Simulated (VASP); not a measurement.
# SiSnGe with optB86b-vdW: from relaxation to properties

Aim: relax SiSnGe, then compute properties on the relaxed cell. The steps: rough relaxation of the start cell, relaxing cell and atoms (optB86b-vdW), second relaxation, density, ELF and potential (optB86b-vdW), bands along the symmetry lines (optB86b-vdW), density of states (optB86b-vdW), zone-centre phonons (optB86b-vdW), band structure (optB86b-vdW + SOC), total and projected DOS (optB86b-vdW), changed input and self-consistent run (optB86b-vdW), changed input. The cell is invented: it takes the structure of a Materials Project entry for SrSiGe (space group 187 there), with some of its atoms replaced by other elements, volume scaled by an estimate. It may not be a known or stable phase.

Method: optB86b-vdW; plane waves and PAW (Sn_d, Ge_d, Si), in the first sound run; inputs show where later runs differ, in VASP 6.6.1.

### 1. The starting structure

Before any relaxation, the start is as follows. It takes space group P-6m2 (No. 187, hexagonal). Conventional cell: a = 4.307 Å, b = 4.307 Å, c = 4.503 Å, α = 90.00°, β = 90.00°, γ = 120.00°. Sn has 6 Ge at 3.35 Å and 6 Si at 3.35 Å nearest. Ge has 3 Si at 2.49 Å and 6 Sn at 3.35 Å nearest. Nearest to Si lie 3 Ge at 2.49 Å. It derives from SrSiGe. it takes the structure of a Materials Project entry for SrSiGe (space group 187 there), with some of its atoms replaced by other elements, volume scaled by an estimate. Farther neighbours are not listed.

Structure file:

```
Sn Ge Si
1.0
     4.30697    0.00000    0.00000
    -2.15348    3.72994    0.00000
     0.00000    0.00000    4.50304
Sn Ge Si
1 1 1
Cartesian
  2.1535 1.2433 0.0000
  0.0000 0.0000 2.2515
  0.0000 2.4866 2.2515
```

### 2. Rough relaxation of the start cell

The start is only an estimate, so a cheap relaxation brings it near a minimum before any careful run. optB86b-vdW pairs nonlocal correlation with a less repulsive exchange of B86b form. LUSE_VDW switches on a nonlocal correlation term for dispersion.

INCAR reads:

```
SYSTEM = SiSnGe
PREC = Normal
ENCUT = 410
EDIFF = 1E-05
NELM = 60
ISMEAR = 0
SIGMA = 0.05
LREAL = .FALSE.
ALGO = Fast
GGA = MK
AGGAC = 0
LUSE_VDW = .TRUE.
PARAM1 = 0.1234
PARAM2 = 1
LASPH = .TRUE.
NBANDS = 22
LORBIT = 11
LWAVE = .FALSE.
LCHARG = .FALSE.
IBRION = 2
NSW = 40
ISIF = 3
EDIFFG = -0.04
```

POSCAR reads:

```
SiSnGe
1.0
    4.3069660000      0.0000000000      0.0000000000
   -2.1534830000      3.7299420000      0.0000000000
    0.0000000000      0.0000000000      4.5030370000
Sn Ge Si
1 1 1
Direct
    0.6666666700      0.3333333300      0.0000000000
    0.0000000000      0.0000000000      0.5000000000
    0.3333333300      0.6666666700      0.5000000000
```

KPOINTS reads:

```
Automatic mesh
0
Gamma
5 5 4
0 0 0
```

The projector-augmented-wave data sets are Sn_d, Ge_d and Si (PBE family, release 64).

The run is started by

```bash
> mpirun -np 1 vasp_std
```

The program printed:

```text
[banner, memory and clock lines left out]
running    1 mpi-ranks, on    1 nodes
 distrk:  each k-point on    1 cores,    1 groups
 distr:  one band on    1 cores,    1 groups

 POSCAR found type information on POSCAR SnGeSi
 POSCAR found :  3 types and       3 ions
|                                                                             |
|               ----> ADVICE to this user running VASP <----                  |
|                                                                             |
|     You have switched on vdW-DFT.                                           |
|     This routine was written and supplied by Jiri Klimes. We recommend      |
|     that you carefully read and cite the following publications:            |
|       J. Klimes, D.R. Bowler, A. Michelides                                 |
|          J. Phys.: Cond Matt. 22 022201 (2010)                              |
|       J. Klimes, D.R. Bowler, A. Michelides                                 |
|          Phys. Rev. B. 83, 195131 (2011)                                    |
|     and references therein.                                                 |
|                                                                             |

|                                                                             |
|               ----> ADVICE to this user running VASP <----                  |
|                                                                             |
|     You enforced a specific xc type in the INCAR file but a different       |
|     [... a line on the potential file left out ...]
|     I HOPE YOU KNOW WHAT YOU ARE DOING!                                     |
|                                                                             |

 LDA part: xc-table for (Slater+PW92), standard interpolation
 POSCAR, INCAR and KPOINTS ok, starting setup
 FFT: planning ... GRIDC
 FFT: planning ... GRID_SOFT
 FFT: planning ... GRID
 WAVECAR not read
 entering main loop
       N       E                     dE             d eps       ncg     rms          rms(c)
DAV:   1     0.231130109692E+03    0.23113E+03   -0.14326E+04   714   0.245E+03
DAV:   2     0.278399020549E+02   -0.20329E+03   -0.19622E+03   678   0.544E+02
DAV:   3    -0.389419414542E+01   -0.31734E+02   -0.31331E+02   798   0.153E+02
DAV:   4    -0.516872502092E+01   -0.12745E+01   -0.12726E+01   738   0.344E+01
DAV:   5    -0.520074975473E+01   -0.32025E-01   -0.32023E-01   874   0.592E+00    0.298E+00
RMM:   6    -0.501298400025E+01    0.18777E+00   -0.19504E-01   748   0.276E+00    0.166E+00
RMM:   7    -0.499629217532E+01    0.16692E-01   -0.78382E-02   745   0.166E+00    0.615E-01
RMM:   8    -0.499963210624E+01   -0.33399E-02   -0.33416E-02   721   0.159E+00    0.280E-01
RMM:   9    -0.499271853896E+01    0.69136E-02   -0.10465E-02   815   0.832E-01    0.698E-02
RMM:  10    -0.499300842949E+01   -0.28989E-03   -0.28591E-03   881   0.374E-01    0.604E-02
RMM:  11    -0.499303023152E+01   -0.21802E-04   -0.74140E-04   766   0.198E-01    0.323E-02
RMM:  12    -0.499296644388E+01    0.63788E-04   -0.21840E-04   714   0.109E-01    0.135E-02
RMM:  13    -0.499297387228E+01   -0.74284E-05   -0.80197E-05   662   0.608E-02
   1 F= -.49929739E+01 E0= -.49906853E+01  d E =-.499297E+01
 curvature:   0.00 expect dE= 0.000E+00 dE for cont linesearch  0.000E+00
 trial: gam= 0.00000 g(F)=  0.577E-44 g(S)=  0.851E-01 ort = 0.000E+00 (trialstep = 0.100E+01)
 search vector abs. value=  0.851E-01
 bond charge predicted
       N       E                     dE             d eps       ncg     rms          rms(c)
DAV:   1    -0.629721710456E+01   -0.13043E+01   -0.21370E+01   816   0.670E+01    0.634E+00
RMM:   2    -0.530334287434E+01    0.99387E+00   -0.17263E+00   745   0.168E+01    0.302E+00
RMM:   3    -0.505570192923E+01    0.24764E+00   -0.60294E-01   751   0.893E+00    0.668E-01
RMM:   4    -0.504363041153E+01    0.12072E-01   -0.82790E-02   819   0.276E+00    0.315E-01
RMM:   5    -0.504511071528E+01   -0.14803E-02   -0.24721E-02   857   0.140E+00    0.172E-01
RMM:   6    -0.504585239914E+01   -0.74168E-03   -0.80849E-03   885   0.736E-01    0.782E-02
RMM:   7    -0.504614207678E+01   -0.28968E-03   -0.31254E-03   909   0.392E-01    0.169E-02
RMM:   8    -0.504627363488E+01   -0.13156E-03   -0.15327E-03   771   0.231E-01    0.208E-02
RMM:   9    -0.504633470804E+01   -0.61073E-04   -0.69580E-04   634   0.149E-01    0.141E-02
RMM:  10    -0.504637580320E+01   -0.41095E-04   -0.41939E-04   596   0.113E-01    0.336E-02
RMM:  11    -0.504638835740E+01   -0.12554E-04   -0.18282E-04   585   0.840E-02    0.173E-02
RMM:  12    -0.504639470897E+01   -0.63516E-05   -0.94326E-05   557   0.529E-02
   2 F= -.50463947E+01 E0= -.50439288E+01  d E =-.534208E-01
[... from here on, the cycles between the ionic steps are left out ...]
   3 F= -.50495087E+01 E0= -.50474763E+01  d E =-.565349E-01
   4 F= -.50495142E+01 E0= -.50474703E+01  d E =-.565403E-01
   5 F= -.50598569E+01 E0= -.50582008E+01  d E =-.103427E-01
   6 F= -.50598587E+01 E0= -.50582026E+01  d E =-.103445E-01
   7 F= -.50651177E+01 E0= -.50634622E+01  d E =-.525905E-02
   8 F= -.50653370E+01 E0= -.50636815E+01  d E =-.547834E-02
   9 F= -.50653283E+01 E0= -.50636727E+01  d E =-.546956E-02
 curvature:  -0.58 expect dE=-0.371E-03 dE for cont linesearch -0.286E-05
 ZBRENT: accuracy reached
 trial: gam=-0.08763 g(F)=  0.725E-44 g(S)=  0.636E-03 ort = 0.307E-03 (trialstep = 0.100E+01)
 search vector abs. value=  0.730E-03
 bond charge predicted
       N       E                     dE             d eps       ncg     rms          rms(c)
DAV:   1    -0.506915539722E+01   -0.38274E-02   -0.79036E-02   768   0.334E+00    0.349E-01
RMM:   2    -0.506668297866E+01    0.24724E-02   -0.38037E-03   754   0.759E-01    0.198E-01
RMM:   3    -0.506563154058E+01    0.10514E-02   -0.16267E-03   748   0.466E-01    0.331E-02
RMM:   4    -0.506561072865E+01    0.20812E-04   -0.30754E-04   823   0.182E-01    0.892E-03
RMM:   5    -0.506561982438E+01   -0.90957E-05   -0.10339E-04   807   0.898E-02    0.814E-03
RMM:   6    -0.506561992283E+01   -0.98442E-07   -0.19271E-05   512   0.460E-02
  10 F= -.50656199E+01 E0= -.50639643E+01  d E =-.291659E-03
 trial-energy change:   -0.000292  1 .order   -0.000299   -0.000611    0.000014
 step:   0.9811(harm=  0.9811)  dis= 0.00000  next Energy=    -5.065627 (dE=-0.299E-03)
 reached required accuracy - stopping structural energy minimisation
```

It took 4.6 min on 1 MPI rank of AMD EPYC 7R43, shared host; peak memory 0.24 GiB.

Lines that name or quote the potential files are left out of all logs, and their timing lines are given in words.

From OUTCAR (step 2):

```text
ion  position               nearest neighbor table
   1  0.667  0.333  0.000-   3 3.35   3 3.35   3 3.35   3 3.35   3 3.35   3 3.35
   2  0.000  0.000  0.500-   3 2.49   3 2.49   3 2.49
   3  0.333  0.667  0.500-   2 2.49   2 2.49   2 2.49   1 3.35   1 3.35   1 3.35   1 3.35   1 3.35
                             1 3.35

  LATTYP: Found a hexagonal cell.
 ALAT       =     4.3069660000
 C/A-ratio  =     1.0455241578

 Subroutine GETGRP returns: Found 12 space group operations
 (whereof 12 operations were pure point group operations)

The static configuration has the point symmetry D_3h.

 Found     15 irreducible k-points:

   k-points           NKPTS =     15   k-points in BZ     NKDIM =     15   number of bands    NBANDS=     22

   dimension x,y,z NGX =    24 NGY =   24 NGZ =   24
   dimension x,y,z NGXF=    48 NGYF=   48 NGZF=   48

   ENCUT  =  410.0 eV  30.13 Ry    5.49 a.u.   7.11  7.11  7.43*2*pi/ulx,y,z

   NELECT =      32.0000    total number of electrons

 k-points in reciprocal lattice and weights: Automatic mesh
   0.00000000  0.00000000  0.00000000       0.010
   0.20000000  0.00000000  0.00000000       0.060
   0.40000000  0.00000000  0.00000000       0.060
   0.20000000  0.20000000  0.00000000       0.060
   0.40000000  0.20000000  0.00000000       0.060
   0.00000000  0.00000000  0.25000000       0.020
   0.20000000  0.00000000  0.25000000       0.120
   0.40000000  0.00000000  0.25000000       0.120
   0.20000000  0.20000000  0.25000000       0.120
[...]
0.20000000  0.20000000  0.50000000       0.060
   0.40000000  0.20000000  0.50000000       0.060

 average (electrostatic) potential at core
       1-100.2956       2 -72.4026       3 -83.2224

 E-fermi :   7.2167

 k-point     1 :       0.0000    0.0000    0.0000
  band No.  band energies     occupation
    ...
     14       4.6822      2.00000
     15       4.6822      2.00000
     16       5.3851      2.00000
     17       6.9970      2.00000
     18       6.9970      2.00000
     19      10.5858      0.00000
     20      11.8014      0.00000
     21      12.6628      0.00000
     22      12.9106      0.00000

 k-point     2 :       0.2000    0.0000    0.0000
  band No.  band energies     occupation
    ...
     12       0.9124      2.00000
     13       2.1027      2.00000
     14       3.3363      2.00000
     15       3.7840      2.00000
     16       6.0929      2.00000
     17       8.4544      0.00000
     18       8.5975      0.00000
     19       9.9367      0.00000
     20      11.2744      0.00000
     21      11.3772      0.00000
    ...

 k-point     3 :       0.4000    0.0000    0.0000
  band No.  band energies     occupation
    ...
     13       1.8160      2.00000
     14       2.9901      2.00000
     15       4.7640      2.00000
     16       6.2389      2.00000
     17       7.0616      1.99999
     18       7.9444      0.00000
     19       9.7932      0.00000
     20      10.4322      0.00000
     21      12.9830      0.00000
     22      13.4106      0.00000

Total vdW correction in eV:      5.4533233

  Total        0.0241860      0.0241860      0.0619717      0.0000000      0.0000000      0.0000000
  in kB        0.5711865      0.5711866      1.4635455      0.0000000      0.0000000      0.0000000
  external PRESSURE =       0.8686395 kB  Pullay stress =       0.0000000 kB

  energy-cutoff  :      410.00
  volume of cell :       67.84
      direct lattice vectors                 reciprocal lattice vectors
     4.151571839 -0.000000000 -0.000000000     0.240872623  0.139067873 -0.000000000
    -2.075785920  3.595366706  0.000000000     0.000000000  0.278135746  0.000000000
     0.000000000 -0.000000000  4.545082502     0.000000000 -0.000000000  0.220018008

 POSITION                                       TOTAL-FORCE (eV/Angst)
 -----------------------------------------------------------------------------------
      2.07579      1.19846      0.00000         0.000000      0.000000     -0.000000
     -2.07579      3.59537      2.27254        -0.000000     -0.000000      0.000000
     -0.00000      2.39691      2.27254        -0.000000      0.000000      0.000000
 -----------------------------------------------------------------------------------
    total drift:                               -0.000021      0.000013      0.000000

  FREE ENERGIE OF THE ION-ELECTRON SYSTEM (eV)
  ---------------------------------------------------
  free  energy   TOTEN  =        -5.0656199228 eV

  energy  without entropy=       -5.0623087659  energy(sigma->0) =       -5.06396434

Total vdW correction in eV:      5.4533050

 reached required accuracy - stopping structural energy minimisation

 total charge
# of ion       s       p       d       tot
------------------------------------------
    1        1.324   0.774   9.971  12.070
    2        1.199   1.152  10.046  12.396
    3        0.830   0.769   0.000   1.600
--------------------------------------------------
tot          3.354   2.695  20.017  26.066

[... 3 further parts left out ...]
```

CONTCAR:

```
SiSnGe
   1.00000000000000
     4.1515718391277687   -0.0000000000000000   -0.0000000000000000
    -2.0757859195638844    3.5953667057621188    0.0000000000000000
     0.0000000000000000   -0.0000000000000000    4.5450825019552479
  Sn              Ge              Si
     1     1     1
Direct
     0.6666666699999979    0.3333333300000021    0.0000000000000000
     0.0000000000000000    1.0000000000000000    0.5000000000000000
     0.3333333300000021    0.6666666699999979    0.5000000000000000
```

The k-mesh is coarse for a metal. This relaxation is a rough one on cheap settings, only to bring the start near its minimum. The PAW data sets were made with PBE, which is usual practice but a small mismatch for other functionals. The run keeps the 12 symmetry operations of its start, so it cannot find a distortion of lower symmetry.

Relaxation path:

```
step  energy less that of the first step (eV)  largest force (eV/Å)  pressure (GPa)  volume (Å³)
   1                                   0.0000                0.0000           -2.85        72.34
   2                                  -0.0534                0.0000           -0.35        67.93
   3                                  -0.0565                0.0000            0.52        66.73
   4                                  -0.0565                0.0000            0.10        66.95
   5                                  -0.0669                0.0000            1.16        66.51
   6                                  -0.0669                0.0000            1.25        66.50
   7                                  -0.0721                0.0000           -0.10        68.03
   8                                  -0.0724                0.0000            0.15        67.71
   9                                  -0.0724                0.0000            0.21        67.69
  10                                  -0.0726                0.0000            0.09        67.84
```

```csv
"conventional cell, symmetrised",before,after,change
a (Å),4.307,4.152,-3.6 %
b (Å),4.307,4.152,-3.6 %
c (Å),4.503,4.545,+0.9 %
volume (Å³/atom),24.11,22.61,-6.2 %
```

Final coordinates:

```cif
data_structure
_symmetry_space_group_name_H-M 'P 1'
_symmetry_Int_Tables_number 1
_cell_length_a 4.1516
_cell_length_b 4.1516
_cell_length_c 4.5451
_cell_angle_alpha 90.000
_cell_angle_beta 90.000
_cell_angle_gamma 120.000
_cell_volume 67.84
loop_
_atom_site_label
_atom_site_type_symbol
_atom_site_fract_x
_atom_site_fract_y
_atom_site_fract_z
_atom_site_occupancy
Sn1 Sn 0.66667 0.33333 0.00000 1
Ge2 Ge 0.00000 0.00000 0.50000 1
Si3 Si 0.33333 0.66667 0.50000 1
```

This step gave:

```
electrons                       : 32
bands                           : 22
irreducible k-points            : 15
symmetry operations             : 12
free energy (TOTEN)             : -5.066 eV
energy at zero smearing         : -5.064 eV
Fermi energy                    : 7.217 eV
pressure                        : 0.08686 GPa
metallic                        : yes
SCF cycles over all ionic steps : 76
```

It ends with forces that vanish by symmetry and a pressure of 0.09 GPa.

[end of part 1 of 5]

[Lines on the potential files, build, host, timing and source positions are cut from VASP's logs without a mark.]

[Logs are printed without paths, hosts, clocks, repeated set-up lines and the standing remarks that a program may print on its own settings, such as how far it seeks lower states.]

[Hosts, paths, dates, database ids (printed as entryN), source tags and the programs' standing remarks are cut or masked in the printed files.]

[A measured line is paired with the nearest computed mode of its activity, which favours agreement.]

[In band tables of VASP the shares of atoms and orbitals are scaled to a sum of 1 inside the atoms' spheres.]
